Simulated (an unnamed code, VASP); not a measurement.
# Ti2Pd (Ti-Pd-Ti stack, (111) layers): VASP beside the unnamed code

Wanted: the spread between two codes on one cell, functional and k mesh. Of the first pair: The structure shown is the start of the unnamed-code relaxation below; VASP solves that cell, so the two are compared at the walk's first step.

Method: plane waves, with VASP 6.6.1 beside it; PBEsol, in the unnamed code.

### 1. Starting point

The cell holds 3 atoms: 2 Ti and 1 Pd. Cell: a = 2.751 Å, b = 2.751 Å, c = 32.784 Å, α = 90.0°, β = 90.0°, γ = 120.0°. It derives from Ti2Pd. Vacuum lies along c. The height across the vacuum is the one that the program set for its solve, not the one typed.

### 2. The unnamed code: relaxation, PBEsol

The unnamed code runs on its PAW soft_1 files.

The two programs are compared at the cell with which this relaxation starts, whose forces are those of its first step.

File input.yaml:

```yaml
crystal:
  lattice:
    - [2.75065, 0.0, 0.0]
    - [-1.37532, 2.38213, 0.0]
    - [0.0, 0.0, 15.49179]
  atoms:
    - { symbol: Ti, position: [0.0, 0.0, 0.35502687] }
    - { symbol: Pd, position: [0.33333333, 0.66666667, 0.5] }
    - { symbol: Ti, position: [0.66666667, 0.33333333, 0.64497313] }
  periodic: [true, true, false]
kpoints:
  mp_grid: { grid: [12, 12, 1] }
hamiltonian:
  xc: pbesol
  pseudopotentials: { kind: paw, paw: { folder: soft_1 }, xc_functional: pbe }
scf:
  occupations: { method: gaussian, width: 0.1 }
output:
  forces: true
  stress: true
  eigenvalues: true
  write_density: true
  write_potential: true
  elf: true
  volumetric_format: npy
relax:
  adjacent_minimum: "off"
  f_tol: 0.005
  max_steps: 80
  cell: { stress_2d_tol: 0.02 }
```

Run with:

```
dft run input.yaml --threads 8 --pin off --max-ram 20480MiB --backend cpu --events-out ev --progress --plain --runs-dir out
```

Numbers of over 12 decimals in the logs are rounded to 6 here.

The log of the run:

```text
Warning: crystal.periodic: the lattice vector that does not repeat stood 0.000° off the slab's normal, 15.492 Å along it as the deck builds it. The run solves the slab on a vector along the normal, 32.784 Å long, with every atom where it was (on the deck's vector they left 11.00 Å outside them, and the widest stretch free of ions among them is 2.25 Å). A fractional position that the run reports is one of the run's ce [...]
crystal.periodic: the lattice vector that does not repeat stood 0.000° off the slab's normal, 15.492 Å along it as the deck builds it. The run solves the slab on a vector along the normal, 32.784 Å long, with every atom where it was (on the deck's vector they left 11.00 Å outside them, and the widest stretch free of ions among them is 2.25 Å). A fractional position that the run reports is one of the run's cell, which [...]
Engine: dft, aarch64-unknown-linux-gnu
Pseudopotentials: kind: paw
Pseudopotential: Ti, paw, valence charge 12, recommended cutoff 420 eV (normal), soft_1/Ti.paw
Pseudopotential: Pd, paw, valence charge 18, recommended cutoff 420 eV (normal), soft_1/Pd.paw
Functional definition: PBEsol
  exchange = pbesol_x
  correlation = pbesol_c
Crystal: 3 atoms, lattice volume = 214.811 Å³
Basis set: ecut = 420 eV, 4207 PW (Γ), exchange–correlation on 40×40×450 points (8 copies of the dense FFT grid, shifted against one another)
Bands: 26, of which v1, the nominal top of the filled ones, is band 21 counted from 1 (20 counted from 0)
Symmetry: 12 space group operations
Space group: P-3m1 (ITA 164), of the structure as read, at distance tolerance 6.0e-5 Å
k-points: 19 of 144
Non-local potential: Ti, projectors of the file, l = 0: 3, l = 1: 2, l = 2: 3, l = 3: 1
Non-local potential: Pd, projectors of the file, l = 0: 2, l = 1: 2, l = 2: 2, l = 3: 1
PAW form: soft (Blöchl's): semilocal exchange-correlation on the pseudo side does not see the compensation charge
PAW frozen core: Ti, regenerated for the run's functional, and the local potential with it (the file was generated under x = pbe(κ = 0.804, μ = 0.219515), c = pbe(β = 0.066725))
PAW frozen core: Pd, regenerated for the run's functional, and the local potential with it (the file was generated under x = pbe(κ = 0.804, μ = 0.219515), c = pbe(β = 0.066725))
PAW one-centre angular grid: Ti, 590 points (default); XC on 64 Gauss nodes
PAW one-centre angular grid: Pd, 590 points (default); XC on 64 Gauss nodes
Initial density: superposition of atomic densities (neutral atoms: chi_scale 0, normalization atom)
Initial wavefunctions: pseudopotential atomic-orbital guess
Functional: x = pbesol(κ = 0.804, μ = 0.123457), c = pbesol(β = 0.046)
SCF iter   1: F=—  HF=-11864.283133 eV  |F-HF|=—  |Δ(HF+E_count)|=         —  Δρ=1.96e-1  dr2=2.48e2  ethr=3.10e-3  ⟨swp⟩=11.7  Hψ=3511  notcnv=0
[...]
Crystal: 3 atoms, lattice volume = 217.278 Å³
Basis set: ecut = 420 eV, 4273 PW (Γ), exchange–correlation on 40×40×450 points (8 copies of the dense FFT grid, shifted against one another)
iter 1 solved again at ethr=4.93e-6 eV; its pass at ethr=3.10e-3 eV (dr2=2.07e-3 eV) is discarded
SCF iter   1: F=—  HF=-11853.085535 eV  |F-HF|=—  |Δ(HF+E_count)|=         —  Δρ=6.07e-4  dr2=1.98e-3  ethr=4.93e-6  ⟨swp⟩=3.3  Hψ=3155  notcnv=0
preconditioner: auto → LDOS  [metal: Δε(μ)=0.020 eV  Ē_g=3.804 eV  σ=0.100 eV  W_gap=0.11  n_scr=20 (ndim 8)  ℏωp=10.7 eV  f_vac=0.724  D(μ)=8.85/eV (n_scr^D=70)  β→1.0]
SCF iter   2: F=—  HF=-11853.085456 eV  |F-HF|=—  |Δ(HF+E_count)|=   7.92e-5  Δρ=6.09e-4  dr2=2.20e-3  ethr=4.72e-6  ⟨swp⟩=3.1  Hψ=938  notcnv=0
SCF iter   3: F=—  HF=-11853.085278 eV  |F-HF|=—  |Δ(HF+E_count)|=   1.77e-4  Δρ=9.89e-5  dr2=3.11e-5  ethr=4.72e-6  ⟨swp⟩=2.9  Hψ=746  notcnv=0
SCF iter   4: F=—  HF=-11853.085265 eV  |F-HF|=—  |Δ(HF+E_count)|=   1.34e-5  Δρ=3.74e-5  dr2=4.83e-6  ethr=7.40e-8  ⟨swp⟩=3.7  Hψ=1100  notcnv=0
SCF iter   5: F=—  HF=-11853.085266 eV  |F-HF|=—  |Δ(HF+E_count)|=   9.56e-7  Δρ=1.49e-5  dr2=1.40e-6  ethr=1.15e-8  ⟨swp⟩=3.5  Hψ=1059  notcnv=0
SCF iter   6: F=-11853.085266 eV  HF=-11853.085266 eV  |F-HF|=6.83e-9  |Δ(HF+E_count)|=   6.11e-7  Δρ=5.83e-6  dr2=2.07e-7  ethr=5.07e-10  ⟨swp⟩=18.3  Hψ=5695  notcnv=0
SCF 3 converged in 6 iterations: F = -11853.085266 eV  dr2 = 2.07e-7
relax step   3: F+E_penalty+E_count = -11853.08526630 eV  Δ(F+E_penalty+E_count) = -5.262e-4 eV  max|allowed force component| = 7.836e-3 eV/Å  Δτ_max = 0.0081 Å  P = -0.095 N/m  Ω = 217.278 Å³  energy of the carried Pulay correction = -1.158e-4 eV  fix = [c, alpha, beta]  reactions: c +0.000 N/m  (6 SCF iters, dr2 threshold 2.13e-7 eV, accepted)
[...]
relax step   4: F+E_penalty+E_count = -11853.08529152 eV  Δ(F+E_penalty+E_count) = -2.523e-5 eV  max|allowed force component| = 2.817e-5 eV/Å  Δτ_max = 0.0007 Å  P = -0.001 N/m  Ω = 217.135 Å³  energy of the carried Pulay correction = -1.091e-4 eV  fix = [c, alpha, beta]  reactions: c -0.000 N/m  (5 SCF iters, dr2 threshold 1.06e-8 eV, accepted)
[...]
relax step   5: F+E_penalty+E_count = -11853.08539850 eV  Δ(F+E_penalty+E_count) = -1.070e-4 eV  max|allowed force component| = 4.654e-5 eV/Å  Δτ_max = 0.0000 Å  P = -0.004 N/m  Ω = 217.135 Å³  fix = [c, alpha, beta]  reactions: c -0.000 N/m  stress off target by 4.07e-3 N/m on what of the cell is left free  SCF on the basis re-selected at this cell (its energy is not comparable with the rows above)  (8 SCF iters)
basis re-selected at this cell: Δ(F+E_penalty+E_count) = -1.070e-4 eV, ΔP = -0.003 N/m vs the last step (what re-selecting the basis moved, of the pressure what is left beyond the Pulay correction that the steps carried, after the strain that the cell walked since its last selection, with what the two solves' SCF thresholds leave and, on support functions, any second-order correction that the steps lacked; it is no m [...]
SCF converged after 8 iterations
Free energy (F): -11853.085398 eV
Harris-Foulkes:  -11853.085398 eV  (|F-HF|=1.02e-10)
Internal energy: -11853.040965 eV  (E = F + TS)
E sigma→0 (E₀):  -11853.063182 eV
Entropy (-TS):   -0.044433 eV (-14.811 meV/atom)
Fermi energy:    -4.584132 eV
--- Per-component energies (eV) ---
  E_band       = -1334.908290
  E_kinetic    = 1013.938734
  E_local      = -153086.160709  (includes V_loc(G=0)·N_el)
  E_nonlocal   = 496.543567
  E_hartree    = 75740.052342
  E_xc         = -368.021125
  E_vxc        = -464.508311  (∫ρ·V_xc dr)
  E_paw        = -5780.145511  (= ΣΔE_a)
  E_vpaw       = -774.825824  (= ΣTr[D̂ρ^β])
  E_aug_tail   = 0.000071  (compensation charges beyond the density's cutoff)
  E_ewald      = 70130.170372
  E_core_change = 0.581294  (= ΣΔE_core)
  E_smearing   = -0.044433  (= −TS)
  E_closure    = 0.000000  (closes the sum)
  Σ components = -11853.085398   (vs F -11853.085398, Δ=0.00e0)
--- Forces (eV/Å), atoms counted from 1 ---
  atom   1  Ti     0.00000000    -0.00000000     0.00004654
  atom   2  Pd     0.00000000     0.00000000     0.00000000
  atom   3  Ti    -0.00000000     0.00000000    -0.00004654
  max |Σ_I F_I| component: 1.16e-18 eV/Å
--- 2D stress c σ (N/m, compression-positive) ---
       -0.004068       0.000000      -0.000000
        0.000000      -0.004068      -0.000000
       -0.000000      -0.000000      -0.000000
  P = ½ c Tr σ = -0.0041 N/m
--- Band table (eV; the first three rows and the last of 19) ---
  k-point 0: bands = [... 17 lower, -6.8013, -6.8013, -6.4649, -4.9084, -4.7358, -4.2349, -3.6061, -3.6061, ... 1 higher]
  k-point 1: bands = [... 17 lower, -7.0068, -6.8357, -6.3976, -4.7307, -4.6628, -4.2680, -3.7548, -3.5642, ... 1 higher]
  k-point 2: bands = [... 17 lower, -7.1740, -6.9280, -6.1905, -4.5865, -4.5096, -4.3226, -4.0298, -3.7462, ... 1 higher]
  k-point 18: bands = [... 17 lower, -4.8881, -4.5180, -4.5180, -4.4481, -4.3781, -3.8990, -3.8990, -3.5556, ... 1 higher]
--- Relaxed structure (4 steps of the walk, 4 accepted, 1 SCFs on fresh bases) ---
  F+E_penalty+E_count = -11853.08539850 eV   max|allowed force component| = 4.654e-5 eV/Å   (the final SCF, on the basis selected at the relaxed cell)
  cell:  # Å, volume = 217.1353 Å³
    - [2.765488, -2.9023251031357966e-6, 0]
    - [-1.382741, 2.394984, 0]
    - [0, 0, 32.783573]
  atoms:
    - { symbol: Ti, position: [0, 0, 0.168404] }
    - { symbol: Pd, position: [0.333333, 0.666667, 0.236274] }
    - { symbol: Ti, position: [0.666667, 0.333333, 0.304143] }
```

Elapsed: 7.8 s, on 8 threads of Arm Neoverse V1, shared host; peak memory 0.75 GiB.

### 3. VASP: single point, PBEsol, start cell, pair 1

The same cell, functional, mesh and smearing now go to VASP, with its own data sets.

Lines of VASP's logs that name or quote its potential files are left out.

File INCAR:

```
SYSTEM = Ti2Pd
PREC = Accurate
ENCUT = 400
EDIFF = 1E-06
NELM = 120
ISMEAR = 0
SIGMA = 0.1
LREAL = .FALSE.
ALGO = Normal
GGA = PS
NBANDS = 23
LASPH = .TRUE.
LORBIT = 11
LWAVE = .FALSE.
LCHARG = .FALSE.
ISIF = 2
LDIPOL = .TRUE.
IDIPOL = 3
DIPOL = 0.5 0.5 0.236
LVHAR = .TRUE.
GGA_COMPAT = .FALSE.
NELMDL = -8
KPAR = 2
```

File POSCAR:

```
Ti2Pd
1.0
    2.7506480000     -0.0000030000      0.0000000000
   -1.3753220000      2.3821330000      0.0000000000
    0.0000000000      0.0000000000     32.7835730000
Ti Pd
2 1
Direct
    0.0000000000      0.0000000000      0.1677670094
    0.6666667179      0.3333331934      0.3047803240
    0.3333336457      0.6666668066      0.2362736667
```

File KPOINTS:

```
Automatic mesh
0
Gamma
12 12 1
0 0 0
```

PAW data sets: Ti_sv and Pd (PBE family, release 64).

Run with:

```
mpirun -np 2 vasp_std
```

The log of the run:

```text
[banner, memory and clock lines left out]
running    2 mpi-ranks, on    1 nodes
 distrk:  each k-point on    1 cores,    2 groups
 distr:  one band on    1 cores,    1 groups

 POSCAR found type information on POSCAR TiPd
 POSCAR found :  2 types and       3 ions
|                                                                             |
|               ----> ADVICE to this user running VASP <----                  |
|                                                                             |
|     You enforced a specific xc type in the INCAR file but a different       |
|     [... a line on the potential file left out ...]
|     I HOPE YOU KNOW WHAT YOU ARE DOING!                                     |
|                                                                             |

 LDA part: xc-table for (Slater+PW92), standard interpolation
 POSCAR, INCAR and KPOINTS ok, starting setup
 FFT: planning ... GRIDC
 FFT: planning ... GRID_SOFT
 FFT: planning ... GRID
 WAVECAR not read
 entering main loop
       N       E                     dE             d eps       ncg     rms          rms(c)
DAV:   1     0.273338869118E+03    0.27334E+03   -0.15773E+04  1122   0.108E+03
DAV:   2     0.108210039196E+02   -0.26252E+03   -0.25425E+03  1038   0.343E+02
DAV:   3    -0.203040981049E+02   -0.31125E+02   -0.29943E+02  1624   0.100E+02
DAV:   4    -0.236084561173E+02   -0.33044E+01   -0.32726E+01  1185   0.296E+01
DAV:   5    -0.239319169331E+02   -0.32346E+00   -0.32341E+00  1358   0.727E+00
DAV:   6    -0.239361318946E+02   -0.42150E-02   -0.42149E-02  1159   0.110E+00
DAV:   7    -0.239363033790E+02   -0.17148E-03   -0.17148E-03  1381   0.178E-01
DAV:   8    -0.239363055549E+02   -0.21759E-05   -0.21759E-05  1121   0.229E-02    0.145E+01
DAV:   9    -0.220458143840E+02    0.18905E+01   -0.13193E+01  1138   0.307E+01    0.851E+00
DAV:  10    -0.235383355984E+02   -0.14925E+01   -0.25379E+01  1097   0.334E+01    0.121E+01
DAV:  11    -0.218661859158E+02    0.16721E+01   -0.26374E+00  1108   0.118E+01    0.573E+00
DAV:  12    -0.212044815405E+02    0.66170E+00   -0.23126E+00  1281   0.970E+00    0.123E+00
DAV:  13    -0.212223779810E+02   -0.17896E-01   -0.17451E-01  1168   0.300E+00    0.962E-01
DAV:  14    -0.212119259773E+02    0.10452E-01   -0.51265E-02  1154   0.160E+00    0.283E-01
[...]
DAV:  21    -0.212143602851E+02   -0.78454E-04   -0.10348E-05   813   0.197E-02    0.313E-03
DAV:  22    -0.212144210133E+02   -0.60728E-04   -0.69789E-06   801   0.956E-03    0.196E-03
DAV:  23    -0.212144370045E+02   -0.15991E-04   -0.84316E-07   549   0.407E-03    0.769E-04
DAV:  24    -0.212144445563E+02   -0.75518E-05   -0.38171E-07   493   0.238E-03    0.547E-04
DAV:  25    -0.212144499568E+02   -0.54004E-05   -0.15362E-07   486   0.189E-03    0.499E-04
DAV:  26    -0.212144518531E+02   -0.18964E-05   -0.98455E-08   479   0.150E-03    0.294E-04
DAV:  27    -0.212144538307E+02   -0.19775E-05   -0.61514E-08   465   0.130E-03    0.153E-04
DAV:  28    -0.212144542894E+02   -0.45869E-06   -0.18064E-08   458   0.683E-04
   1 F= -.21214454E+02 E0= -.21193480E+02  d E =-.419495E-01
```

OUTCAR, selected parts (step 3):

```text
ion  position               nearest neighbor table
   1  0.000  0.000  0.168-   3 2.75   3 2.75   3 2.75
   2  0.667  0.333  0.305-   3 2.75   3 2.75   3 2.75
   3  0.333  0.667  0.236-   1 2.75   2 2.75   2 2.75   2 2.75   1 2.75   1 2.75

  LATTYP: Found a hexagonal cell.
 ALAT       =     2.7506480000
 C/A-ratio  =    11.9184908429

 Subroutine GETGRP returns: Found 12 space group operations
 (whereof  6 operations were pure point group operations)

The static configuration has the point symmetry C_3v.
 The point group associated with its full space group is D_3d.

 Found     19 irreducible k-points:

   k-points           NKPTS =     19   k-points in BZ     NKDIM =     19   number of bands    NBANDS=     23

   dimension x,y,z NGX =    18 NGY =   18 NGZ =  216
   dimension x,y,z NGXF=    36 NGYF=   36 NGZF=  432

   ENCUT  =  400.0 eV  29.40 Ry    5.42 a.u.   4.49  4.49 53.46*2*pi/ulx,y,z

   NELECT =      34.0000    total number of electrons

 k-points in reciprocal lattice and weights: Automatic mesh
   0.00000000  0.00000000  0.00000000       0.007
   0.08333333  0.00000000  0.00000000       0.042
   0.16666667  0.00000000  0.00000000       0.042
   0.25000000 -0.00000000  0.00000000       0.042
   0.33333333  0.00000000  0.00000000       0.042
   0.41666667 -0.00000000  0.00000000       0.042
   0.50000000 -0.00000000  0.00000000       0.021
   0.08333333  0.08333333  0.00000000       0.042
   0.16666667  0.08333333  0.00000000       0.083
[...]
0.33333333  0.25000000  0.00000000       0.083
   0.33333333  0.33333333  0.00000000       0.014

 dipolmoment           0.000000      0.000000      0.000008 electrons x Angstroem

 average (electrostatic) potential at core
       1 -81.8990       2 -81.8990       3 -82.3839

 E-fermi :  -1.4351

 k-point     1 :       0.0000    0.0000    0.0000
  band No.  band energies     occupation
    ...
     14      -3.5714      2.00000
     15      -3.5714      2.00000
     16      -3.3745      2.00000
     17      -1.7880      2.00000
     18      -1.5990      1.97954
     19      -1.1424      0.00003
     20      -0.4402      0.00000
     21      -0.4402      0.00000
     22      -0.2811      0.00000
     23      -0.2811      0.00000

 k-point     2 :       0.0833    0.0000    0.0000
  band No.  band energies     occupation
    ...
     14      -3.7983      2.00000
     15      -3.6069      2.00000
     16      -3.2997      2.00000
     17      -1.5954      1.97663
     18      -1.5260      1.80131
     19      -1.1621      0.00011
     20      -0.5936      0.00000
     21      -0.4183      0.00000
     22      -0.2749      0.00000
     23      -0.1278      0.00000

 k-point     3 :       0.1667    0.0000    0.0000
  band No.  band energies     occupation
    ...
     13      -4.2362      2.00000
     14      -3.9971      2.00000
     15      -3.7028      2.00000
     16      -3.0747      2.00000
     17      -1.4458      1.12039
     18      -1.3712      0.36659
     19      -1.1867      0.00044
     20      -0.8807      0.00000
     21      -0.6085      0.00000
     22       0.1981      0.00000
    ...

  Total        0.0817301      0.0817301     -0.6026587     -0.0000000      0.0000000      0.0000000
  in kB        0.6095866      0.6095868     -4.4949511     -0.0000002      0.0000000      0.0000000
  external PRESSURE =      -1.0919259 kB  Pullay stress =       0.0000000 kB

  energy-cutoff  :      400.00
  volume of cell :      214.81
      direct lattice vectors                 reciprocal lattice vectors
     2.750648000 -0.000003000  0.000000000     0.363550927  0.209895748  0.000000000
    -1.375322000  2.382133000  0.000000000     0.000000458  0.419792106  0.000000000
     0.000000000  0.000000000 32.783573000     0.000000000  0.000000000  0.030503082

 POSITION                                       TOTAL-FORCE (eV/Angst)
 -----------------------------------------------------------------------------------
      0.00000      0.00000      5.50000        -0.000000     -0.000000      0.083200
      1.37533      0.79404      9.99179         0.000000      0.000000     -0.083200
      0.00000      1.58809      7.74590         0.000000      0.000000      0.000000
 -----------------------------------------------------------------------------------
    total drift:                               -0.000728      0.000570      0.000206

  FREE ENERGIE OF THE ION-ELECTRON SYSTEM (eV)
  ---------------------------------------------------
  free  energy   TOTEN  =       -21.2144542894 eV

  energy  without entropy=      -21.1725047914  energy(sigma->0) =      -21.19347954

 vacuum level on the upper side and lower side of the slab         3.181         3.181

 total charge
# of ion       s       p       d       tot
------------------------------------------
    1        2.254   6.084   1.978  10.316
    2        2.254   6.084   1.978  10.316
    3        0.560   0.576   8.484   9.621
--------------------------------------------------
tot          5.069  12.745  12.440  30.254

[... 3 further parts left out ...]
```

The run ends at a pressure of -0.11 GPa, with forces up to 0.083 eV/Å.

### 4. Side by side

Known differences besides the potentials themselves: the unnamed code cuts the interaction across the vacuum, VASP repeats the sheet with a dipole correction (LDIPOL); the data sets hold 42 valence electrons in the unnamed code (on its PAW soft_1 files) and 34 in VASP; the cutoff is 420 eV in the unnamed code and 400 eV in VASP; the unnamed code makes its cores anew for this functional, VASP keeps those of its PBE data sets. Total energies have different zeros and are not compared.

Forces (eV/Å; atoms numbered as in POSCAR):

| atom | unnamed code x, y, z | VASP x, y, z |
| --- | --- | --- |
| Ti1 | 0.000, 0.000, 0.087 | 0.000, 0.000, 0.083 |
| Ti2 | 0.000, 0.000, -0.087 | 0.000, 0.000, -0.083 |
| Pd3 | 0.000, 0.000, 0.000 | 0.000, 0.000, 0.000 |

The forces differ by 1.6 meV/Å r.m.s., which is 4.0 % of the r.m.s. force of 0.039 eV/Å (both taken over all components). Where the cell holds vacuum, a pressure given here is an average over it and none of the material.

### 5. The unnamed code: relaxation, PBEsol

This run makes the geometry at which the two programs are then compared.

The structure compared here is the end of the unnamed-code relaxation.

This is the run of step 2 again, met here at its other cell.

(Continued in part 2 of 2.)

[Lines on the potential files, build, host, timing and source positions are cut from VASP's logs without a mark.]

[Logs are printed without paths, hosts, clocks, repeated set-up lines and the standing remarks that a program may print on its own settings, such as how far it seeks lower states.]

[Hosts, paths, dates, database ids (printed as entryN), source tags and the programs' standing remarks are cut or masked in the printed files.]

[VASP runs that did not converge can be left out without a line of their own.]
